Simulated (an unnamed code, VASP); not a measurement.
## Ta2O5 in two plane-wave programs

Wanted: the spread between two codes on one cell, functional and k mesh. Of the first pair: The structure shown is frame 462 of the unnamed code's trajectory.

Calculated with the unnamed code; plane waves, with VASP 6.6.1 beside it; PBE.

### 1. The starting structure

The cell holds 98 atoms: 70 O and 28 Ta. Cell: a = 11.112 Å, b = 11.112 Å, c = 11.112 Å, α = 90.0°, β = 90.0°, γ = 90.0°. As first built, before any earlier steps moved the atoms or strained the cell (in the runner's words): 98 atoms (70 O, 28 Ta) packed at random in a cube at 7.49 g/cm^3 and pushed apart as soft spheres, cations and anions kept from their own kind; a start for melting by ab initio MD, not an equilibrated structure.

### 2. The unnamed code: dynamics, PBE

The unnamed code runs on its default PAW (the set named soft_2) files.

One frame of this run of dynamics is then solved in both programs, so the motion causes no difference.

Input file input.yaml:

```yaml
crystal:
  lattice:
    - [11.1116, 0.0, 0.0]
    - [0.0, 11.1116, 0.0]
    - [0.0, 0.0, 11.1116]
  atoms:
    - { symbol: O, position: [0.17559, 0.97258, 0.23507] }
    - { symbol: O, position: [0.45063, 0.90986, 0.41968] }
    - { symbol: O, position: [0.02235, 0.45138, 0.28031] }
    - { symbol: O, position: [0.27884, 0.76315, 0.02479] }
    - { symbol: O, position: [0.00173, 0.70293, 0.53975] }
    - { symbol: O, position: [0.06494, 0.71873, 0.0302] }
    - { symbol: O, position: [0.13275, 0.45883, 0.63641] }
    - { symbol: O, position: [0.94223, 0.03348, 0.10242] }
    - { symbol: O, position: [0.47694, 0.5431, 0.34434] }
    - { symbol: O, position: [0.5578, 0.31029, 0.26543] }
    - { symbol: O, position: [0.66796, 0.9844, 0.5451] }
    - { symbol: O, position: [0.41407, 0.73401, 0.59019] }
    - { symbol: O, position: [0.19987, 0.70847, 0.674] }
    - { symbol: O, position: [0.6225, 0.05957, 0.30009] }
    - { symbol: O, position: [0.5984, 0.72986, 0.42563] }
    - { symbol: O, position: [0.60553, 0.16628, 0.67052] }
    - { symbol: O, position: [0.94189, 0.33812, 0.50838] }
    - { symbol: O, position: [0.70566, 0.31964, 0.44232] }
    - { symbol: O, position: [0.65496, 0.55653, 0.58093] }
    - { symbol: O, position: [0.2316, 0.29775, 0.87179] }
    - { symbol: O, position: [0.17594, 0.49479, 0.10853] }
    - { symbol: O, position: [0.32158, 0.02776, 0.6192] }
    - { symbol: O, position: [0.60718, 0.8385, 0.22239] }
    - { symbol: O, position: [0.13137, 0.90733, 0.88332] }
    - { symbol: O, position: [0.29925, 0.27555, 0.13051] }
    - { symbol: O, position: [0.10404, 0.21412, 0.34814] }
    - { symbol: O, position: [0.41062, 0.9801, 0.20173] }
    - { symbol: O, position: [0.11646, 0.54721, 0.84893] }
    - { symbol: O, position: [0.47762, 0.35473, 0.95829] }
    - { symbol: O, position: [0.79817, 0.37302, 0.21942] }
[... 62 atom lines left out ...]
    - { symbol: Ta, position: [0.89698, 0.69262, 0.99964] }
    - { symbol: Ta, position: [0.86274, 0.523, 0.27091] }
    - { symbol: Ta, position: [0.50436, 0.54373, 0.90137] }
    - { symbol: Ta, position: [0.1899, 0.60256, 0.98752] }
    - { symbol: Ta, position: [0.82403, 0.1123, 0.99449] }
    - { symbol: Ta, position: [0.30373, 0.89768, 0.93532] }
kpoints:
  mp_grid: { grid: [1, 1, 1] }
hamiltonian:
  xc: pbe
scf:
  occupations: { method: fermi_dirac, width: 0.05 }
output:
  forces: true
md:
  timestep: 1.5
  n_steps: 1080
  ensemble: nvt_nose_hoover
  temperature: 300
  initial_velocities: maxwell_boltzmann
  seed: 7169
```

Run with:

```sh
dft run input.yaml --threads 32 --pin off --max-ram 143360MiB --backend cuda --events-out ev --progress --plain --runs-dir out
```

Numbers of over 12 decimals in the logs are rounded to 6 here.

Log:

```text
Warning: md: disabling space-group detection — thermal motion breaks the input geometry's symmetry, so no spatial operation reduces the k-mesh or symmetrises the density; time reversal is kept, so that k and −k are solved as one point where they differ and the mesh holds both, and exact exchange and, on two spinor components, a DFT+U term hold to it where the run has them: on two components no moment then forms, and  [...]
Engine: dft, aarch64-unknown-linux-gnu
Pseudopotentials: kind: paw
Pseudopotential: O, paw, valence charge 6, recommended cutoff 420 eV (normal), O.paw
Pseudopotential: Ta, paw, valence charge 13, recommended cutoff 420 eV (normal), Ta.paw
Functional definition: PBE
  parameter kappa = 0.804
  parameter beta = 0.066725
  exchange = pbe_x(kappa = kappa, mu = beta*pi^2/3)
  correlation = pbe_c(beta = beta)
[...]
Crystal: 98 atoms, lattice volume = 1371.923 Å³
Basis set: ecut = 420 eV, 26865 PW (Γ), exchange–correlation on 150×150×150 points (8 copies of the dense FFT grid, shifted against one another)
Bands: 490, of which v1, the nominal top of the filled ones, is band 392 counted from 1 (391 counted from 0)
Symmetry: 1 space group operations
k-points: 1
Non-local potential: O, projectors of the file, l = 0: 2, l = 1: 2, l = 2: 1
Non-local potential: Ta, projectors of the file, l = 0: 3, l = 1: 2, l = 2: 2, l = 3: 1
PAW form: soft (Blöchl's): semilocal exchange-correlation on the pseudo side does not see the compensation charge
PAW one-centre angular grid: O, 110 points (default); XC on 64 Gauss nodes
PAW one-centre angular grid: Ta, 590 points (default); XC on 64 Gauss nodes
Initial density: superposition of atomic densities (neutral atoms: chi_scale 0, normalization atom), corrected by the library's trained network
Initial wavefunctions: pseudopotential atomic-orbital guess
[...]
Functional: x = pbe(κ = 0.804, μ = 0.219515), c = pbe(β = 0.066725)
SCF iter   1: F=—  HF=-317912.755395 eV  |F-HF|=—  |Δ(HF+E_count)|=         —  Δρ=5.19e-3  dr2=2.97e-1  ethr=1.77e-3  ⟨swp⟩=6.0  Hψ=1808  notcnv=0  defer=39
preconditioner: auto → Resta (q_TF=auto, 2.485 Å⁻¹)  ε∞=5.5  [insulator: Δε(μ)=3.070 eV  Ē_g=11.193 eV  σ=0.050 eV  W_gap=1.00  n_scr=364 (ndim 8)  ℏωp=23.7 eV  f_vac=0.151  D(μ)=0.00/eV (n_scr^D=0)  ε∞_Penn≈5.5]
SCF iter   2: F=—  HF=-317912.725264 eV  |F-HF|=—  |Δ(HF+E_count)|=   3.01e-2  Δρ=2.68e-3  dr2=5.73e-2  ethr=3.79e-5  ⟨swp⟩=2.0  Hψ=769  notcnv=0  defer=39
[...]
SCF iter  11: F=-317912.732325 eV  HF=-317912.732325 eV  |F-HF|=1.60e-8  |Δ(HF+E_count)|=   1.25e-8  Δρ=1.94e-6  dr2=5.40e-8  ethr=1.25e-11  ⟨swp⟩=4.0  Hψ=1383  notcnv=0
SCF 1 converged in 11 iterations: F = -317912.732325 eV  dr2 = 5.40e-8
  greatest PAW one-centre occupation: 1.000 electrons in one spin orbital (limit 2), on the Ta atom at site 95 (counted from 0), in its partial waves of l = 0
md step     0: t =     0.00 fs  T =   300.0 K  F+E_penalty+E_count = -317912.73232498 eV  E_kin = 3.761466 eV  conserved = -317908.97085901 eV  (11 SCF iters)
[... from here on, the SCF cycles and remarks between the steps are left out ...]
md step    99: t =   148.50 fs  T =   316.9 K  F+E_penalty+E_count = -317913.89680542 eV  E_kin = 3.973860 eV  conserved = -317908.97774083 eV  (4 SCF iters)
md step   209: t =   313.50 fs  T =   270.2 K  F+E_penalty+E_count = -317913.49097770 eV  E_kin = 3.387581 eV  conserved = -317908.97509136 eV  (4 SCF iters)
md step   319: t =   478.50 fs  T =   322.7 K  F+E_penalty+E_count = -317913.75945055 eV  E_kin = 4.046547 eV  conserved = -317908.97569309 eV  (3 SCF iters)
md step   429: t =   643.50 fs  T =   373.7 K  F+E_penalty+E_count = -317914.09795607 eV  E_kin = 4.685907 eV  conserved = -317908.97667396 eV  (4 SCF iters)
md step   539: t =   808.50 fs  T =   302.7 K  F+E_penalty+E_count = -317914.14397515 eV  E_kin = 3.795648 eV  conserved = -317908.97675055 eV  (4 SCF iters)
md step   649: t =   973.50 fs  T =   274.0 K  F+E_penalty+E_count = -317913.89097434 eV  E_kin = 3.435076 eV  conserved = -317908.97482632 eV  (4 SCF iters)
md step   759: t =  1138.50 fs  T =   314.1 K  F+E_penalty+E_count = -317913.11723997 eV  E_kin = 3.937790 eV  conserved = -317908.97274375 eV  (4 SCF iters)
md step   869: t =  1303.50 fs  T =   310.5 K  F+E_penalty+E_count = -317913.80508852 eV  E_kin = 3.892554 eV  conserved = -317908.97703181 eV  (4 SCF iters)
md step   979: t =  1468.50 fs  T =   304.3 K  F+E_penalty+E_count = -317914.28034561 eV  E_kin = 3.815305 eV  conserved = -317908.97921227 eV  (4 SCF iters)
md step  1078: t =  1617.00 fs  T =   262.4 K  F+E_penalty+E_count = -317913.65455331 eV  E_kin = 3.290480 eV  conserved = -317908.97700159 eV  (4 SCF iters)
md step  1079: t =  1618.50 fs  T =   267.5 K  F+E_penalty+E_count = -317913.70900125 eV  E_kin = 3.354136 eV  conserved = -317908.97712825 eV  (4 SCF iters)
md step  1080: t =  1620.00 fs  T =   274.1 K  F+E_penalty+E_count = -317913.78201881 eV  E_kin = 3.436856 eV  conserved = -317908.97738436 eV  (9 SCF iters)
SCF converged after 9 iterations
Free energy (F): -317913.782019 eV
Harris-Foulkes:  -317913.782019 eV  (|F-HF|=7.45e-9)
Internal energy: -317913.782019 eV  (E = F + TS)
E sigma→0 (E₀):  -317913.782019 eV
Fermi energy:    8.403938 eV
--- Per-component energies (eV) ---
  E_band       = -7699.441559
  E_kinetic    = 22399.514714
  E_local      = -64670.115840  (includes V_loc(G=0)·N_el)
  E_nonlocal   = 3772.428089
  E_hartree    = 24356.479790
  E_xc         = -11235.402936
  E_vxc        = -12238.299626  (∫ρ·V_xc dr)
  E_paw        = -246181.958442  (= ΣΔE_a)
  E_vpaw       = -5676.113257  (= ΣTr[D̂ρ^β])
  E_aug_tail   = 0.176122  (compensation charges beyond the density's cutoff)
  E_ewald      = -46354.903515
  E_smearing   = -0.000000  (= −TS)
  E_closure    = -0.000000  (closes the sum)
  Σ components = -317913.782019   (vs F -317913.782019, Δ=0.00e0)
--- Forces (eV/Å), atoms counted from 1 ---
[... 98 lines of forces left out ...]
  max |Σ_I F_I| component: 6.41e-5 eV/Å
--- MD trajectory: 1080 steps, t = 0.0 → 1620.0 fs ---
  final state: T = 274.1 K   F+E_penalty+E_count = -317913.78201881 eV   E_kin = 3.436856 eV
  conserved energy: peak-to-peak 1.085e-2 eV (1.107e-4 eV/atom) over 1620.0 fs
```

It took 4.2 min on 1 × NVIDIA GB200 with 32 threads of Arm Neoverse V2, shared host; peak memory 1.3 GiB.

In the SCF lines HF is the Harris–Foulkes energy and dr2 the Hartree energy of the density residual, in eV; the loop may stop once dr2 is under the threshold and the program's other checks hold. Hψ counts applications of the Hamiltonian.

### 3. VASP: single point, PBE, pair 1

The same cell, functional, mesh and smearing now go to VASP, with its own data sets.

Lines of VASP's logs that name or quote its potential files are left out.

Input file INCAR:

```
SYSTEM = Ta2O5
PREC = Accurate
ENCUT = 520
EDIFF = 1E-06
NELM = 120
ISMEAR = -1
SIGMA = 0.05
LREAL = Auto
ALGO = Normal
GGA = PE
NBANDS = 432
LASPH = .TRUE.
LORBIT = 11
LWAVE = .FALSE.
LCHARG = .FALSE.
ISIF = 2
GGA_COMPAT = .FALSE.
EFERMI = MIDGAP
NCORE = 2
```

Input file POSCAR:

```
Ta2O5
1.0
   11.1116000000      0.0000000000      0.0000000000
    0.0000000000     11.1116000000      0.0000000000
    0.0000000000      0.0000000000     11.1116000000
O Ta
70 28
Direct
    0.1876417438      0.9824867706      0.2402894273
    0.4540300227      0.9399186436      0.4138917888
    0.0233989704      0.4611397099      0.2703481047
    0.2752978869      0.7549767810      0.0153893229
    0.0107995248      0.7063789193      0.5167572627
    0.0473379171      0.6925195291      0.9999100040
    0.1316642068      0.4451204147      0.6281723604
    0.9516181288      0.0307786457      0.1068252997
    0.5008279636      0.5558155441      0.3418049606
    0.5502357896      0.3066165089      0.2626084452
    0.6426617229      0.9887864934      0.5561755283
    0.4136218006      0.7291479175      0.5770546096
    0.1947514309      0.6923395371      0.6630008280
    0.6416717664      0.0688469707      0.3018467187
    0.5953238058      0.7466071493      0.4204614997
    0.6006335721      0.1781021635      0.6675906260
    0.9382087188      0.3382051190      0.5141473775
    0.7036790381      0.3359552180      0.4523200979
    0.6624608517      0.5603153461      0.5894740631
    0.2329097520      0.2843874870      0.8816912056
    0.1793621081      0.4992980309      0.1050253789
    0.3378451348      0.0114294971      0.6072032831
    0.6126030455      0.8546023975      0.2191403578
    0.1214046582      0.9069800929      0.8874509522
    0.2992368336      0.2907772058      0.1279743691
    0.1024154937      0.2082508370      0.3642139746
    0.4228913928      0.9987760539      0.2024010944
    0.1101551532      0.5368263796      0.8360632132
    0.4761690486      0.3510745527      0.9616976853
    0.7929551100      0.3788833291      0.2195903380
[... 62 atom lines left out ...]
    0.8798012887      0.6894596638      0.0243349293
    0.8593721876      0.5255768746      0.2790777206
    0.5063177220      0.5260268548      0.9178696137
    0.1863817992      0.5984736672      0.9707872854
    0.8357032291      0.1036754383      0.9960761726
    0.2830375463      0.8983404730      0.9340689010
```

Input file KPOINTS:

```
Automatic mesh
0
Gamma
1 1 1
0 0 0
```

The projector-augmented-wave data sets are O and Ta_pv (PBE family, release 64).

Run with:

```sh
mpirun -np 8 vasp_gam
```

Log:

```text
[banner, memory and clock lines left out]
running    8 mpi-ranks, on    1 nodes
[...]
LDA part: xc-table for (Slater+PW92), standard interpolation
 POSCAR, INCAR and KPOINTS ok, starting setup
[...]
entering main loop
       N       E                     dE             d eps       ncg     rms          rms(c)
DAV:   1     0.928066322645E+04    0.92807E+04   -0.46078E+05   864   0.180E+03
DAV:   2    -0.137951851361E+03   -0.94186E+04   -0.90624E+04  1024   0.528E+02
DAV:   3    -0.112241915363E+04   -0.98447E+03   -0.97657E+03   960   0.169E+02
DAV:   4    -0.115126115312E+04   -0.28842E+02   -0.28710E+02  1008   0.301E+01
[...]
DAV:  16    -0.941228133340E+03    0.80773E-05   -0.52660E-05  1104   0.166E-02    0.102E-02
DAV:  17    -0.941228132907E+03    0.43315E-06   -0.16871E-05  1096   0.884E-03    0.639E-03
DAV:  18    -0.941228132768E+03    0.13889E-06   -0.38748E-06   864   0.380E-03
   1 F= -.94122813E+03 E0= -.94122813E+03  d E =-.105044E-11
```

OUTCAR, selected parts (step 3):

```text
  FREE ENERGIE OF THE ION-ELECTRON SYSTEM (eV)
  ---------------------------------------------------
  free  energy   TOTEN  =      -941.2281327679 eV

  energy  without entropy=     -941.2281327679  energy(sigma->0) =     -941.22813277

[... 1 further part left out ...]
```

The run ends at a pressure of 2.78 GPa, with forces up to 2.2 eV/Å.

### 4. Comparison

Known differences besides the potentials themselves: the data sets hold 784 valence electrons in the unnamed code (on its default PAW (the set named soft_2) files) and 728 in VASP; the cutoff is 420 eV in the unnamed code and 520 eV in VASP (PREC = Accurate, projectors in real space). Total energies have different zeros and are not compared.

Forces on 10 of the 98 atoms, those with the largest forces and the largest differences (eV/Å; atoms numbered as in POSCAR):

```
atom         unnamed x, y, z            VASP x, y, z
  O4   -0.485, -0.721, 0.208   -0.482, -0.872, 0.313
 O13    1.531, 1.002, -0.523    1.629, 1.031, -0.501
 O17    -1.085, 1.562, 0.663    -1.125, 1.728, 0.684
 O58    0.023, -0.725, 1.946   -0.041, -0.801, 1.943
 O67    0.231, 0.716, -0.395    0.145, 0.856, -0.505
Ta75   -0.055, 1.712, -0.986   -0.025, 1.719, -1.099
Ta83   -0.195, -0.521, 1.842   -0.334, -0.610, 1.897
Ta89   -0.869, -0.749, 0.160   -1.123, -0.759, 0.146
Ta93  -0.737, -1.248, -1.517  -0.807, -1.212, -1.560
Ta98    1.689, 0.487, -0.917    1.746, 0.610, -0.851
```

The forces differ by 62 meV/Å r.m.s., which is 9.0 % of the r.m.s. force of 0.682 eV/Å (both taken over all components).

### 5. The unnamed code: dynamics, PBE

One frame of this run of dynamics is then solved in both programs, so the motion causes no difference.

The structure compared here is frame 771 of the unnamed code's trajectory.

This is the run of step 2 again, met here at its other cell.

### 6. VASP: single point, PBE, pair 2

The same cell, functional, mesh and smearing now go to VASP, with its own data sets.

INCAR is that of step 3.

Input file POSCAR:

```
Ta2O5
1.0
   11.1116000000      0.0000000000      0.0000000000
    0.0000000000     11.1116000000      0.0000000000
    0.0000000000      0.0000000000     11.1116000000
O Ta
70 28
Direct
    0.1788221318      0.9572878793      0.2345296807
    0.4352208503      0.9326289643      0.4206414918
    0.0318585982      0.4461103711      0.2781777602
    0.2734079700      0.7540768206      0.0087296159
    0.9846106771      0.7268080204      0.5304366608
    0.0590374024      0.7088088124      0.0204291011
    0.1317542028      0.4696893337      0.6278123763
    0.9265092336      0.0325785665      0.1385939019
    0.4980380863      0.5391662767      0.3381151229
    0.5480758847      0.2998668059      0.2482090788
    0.6150329386      0.9919363548      0.5534756471
    0.4188415710      0.7170884481      0.5694949422
    0.1934014903      0.7151085352      0.6477015011
    0.6096331761      0.0811764282      0.3148961446
    0.5839843047      0.7397674502      0.4034522481
    0.6062133266      0.1852118507      0.6507613665
    0.9193095504      0.3373051586      0.5305266568
    0.6954893985      0.3431549012      0.4381907196
    0.6703805033      0.5688649699      0.5700349185
    0.2217502430      0.2857374276      0.8633320134
    0.1501133950      0.4704992980      0.0825263688
    0.3343352892      0.0203391051      0.6205226970
    0.6178228158      0.8654019223      0.2276899816
    0.1407538068      0.9061701285      0.8834911264
    0.2946470355      0.2725980057      0.1188847691
    0.1005255769      0.2124806509      0.3552143706
    0.4191115591      0.9913063825      0.1925915260
    0.1196947334      0.5446560351      0.8363332013
    0.4798588862      0.3442348537      0.9617876813
    0.8033946506      0.3724936103      0.2033010548
[... 62 atom lines left out ...]
    0.8927607185      0.6917995608      0.0297346917
    0.8725116095      0.5188271716      0.2818675978
    0.5148673458      0.5231469815      0.9347888693
    0.1917815616      0.6002735880      0.9747471111
    0.8332733360      0.1076352640      0.0113754995
    0.3129162317      0.8909607977      0.9209294791
```

KPOINTS is that of step 3.

Run with:

```sh
mpirun -np 8 vasp_gam
```

Log:

```text
[... set-up lines as in an earlier step ...]
 entering main loop
       N       E                     dE             d eps       ncg     rms          rms(c)
DAV:   1     0.929373638072E+04    0.92937E+04   -0.46058E+05   872   0.180E+03
DAV:   2    -0.116766753065E+03   -0.94105E+04   -0.90350E+04  1008   0.528E+02
DAV:   3    -0.112224138226E+04   -0.10055E+04   -0.99777E+03   952   0.169E+02
DAV:   4    -0.115040234009E+04   -0.28161E+02   -0.28025E+02  1008   0.298E+01
[...]
DAV:  17    -0.940695676429E+03    0.35243E-05   -0.26906E-05  1072   0.109E-02    0.858E-03
DAV:  18    -0.940695674779E+03    0.16506E-05   -0.70146E-06   904   0.509E-03    0.395E-03
DAV:  19    -0.940695675268E+03   -0.48985E-06   -0.19045E-06   640   0.326E-03
   1 F= -.94069568E+03 E0= -.94069568E+03  d E =-.791134E-11
```

From OUTCAR (step 6):

```text
  FREE ENERGIE OF THE ION-ELECTRON SYSTEM (eV)
  ---------------------------------------------------
  free  energy   TOTEN  =      -940.6956752684 eV

  energy  without entropy=     -940.6956752684  energy(sigma->0) =     -940.69567527
```

The run ends at a pressure of 2.58 GPa, with forces up to 4.4 eV/Å.

(Part 1 of 2 ends here.)

[Lines on the potential files, build, host, timing and source positions are cut from VASP's logs without a mark.]

[Logs are printed without paths, hosts, clocks, repeated set-up lines and the standing remarks that a program may print on its own settings, such as how far it seeks lower states.]

[Hosts, paths, dates, database ids (printed as entryN), source tags and the programs' standing remarks are cut or masked in the printed files.]

[VASP runs that did not converge can be left out without a line of their own.]
